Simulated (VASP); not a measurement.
A convergence study with VASP on SrF$_{2}$ (space group no. 225 when undisturbed): a few settings are varied, all else stays as given below, so the limit is that of these other settings. One atom is moved off its site, so that forces are finite.

```yaml
crystal:
  lattice:
    - [0.00000, 2.88550, 2.88550]
    - [2.88550, 0.00000, 2.88550]
    - [2.88550, 2.88550, 0.00000]
  atoms:
    - { symbol: Sr, position: [0.00866, 0.00866, 0.99134] }
    - { symbol: F, position: [0.25000, 0.25000, 0.25000] }
    - { symbol: F, position: [0.75000, 0.75000, 0.75000] }
```

Level of theory: PBE GGA, VASP's PBE PAW potentials (set 64) (plane waves; VASP 6.6.1). The last row used: 400 eV cut-off, 7×7×7 Γ-centred mesh, Fermi-Dirac smearing of 0.020 eV, potentials Sr_sv F.

```csv
setting,pressure (GPa),irreducible k-points
NBANDS = 12,-3.77,40
NBANDS = 13,-3.77,40
NBANDS = 14,-3.77,40
NBANDS = 15,-3.77,40
NBANDS = 16,-3.77,40
NBANDS = 18,-3.76,40
NBANDS = 22,-3.76,40
NBANDS = 28,-3.76,40
NBANDS = 44,-3.76,40
```

VASP warned of too few bands at NBANDS = 12.

Left out are rungs that failed or repeat a setting and relaxations that didn't move; long series are thinned to 24 rows.

The structure is a typed SrF2 crystal (space group no. 225). The cell was not relaxed at this level, it is distorted from the ideal structure. The warning at NBANDS = 12 arises because all 12 bands are filled; in this insulator the pressure hardly changes with more. The pressures include the Pulay stress of the 400 eV cut-off, so their sign doesn't tell whether the cell would shrink or grow.
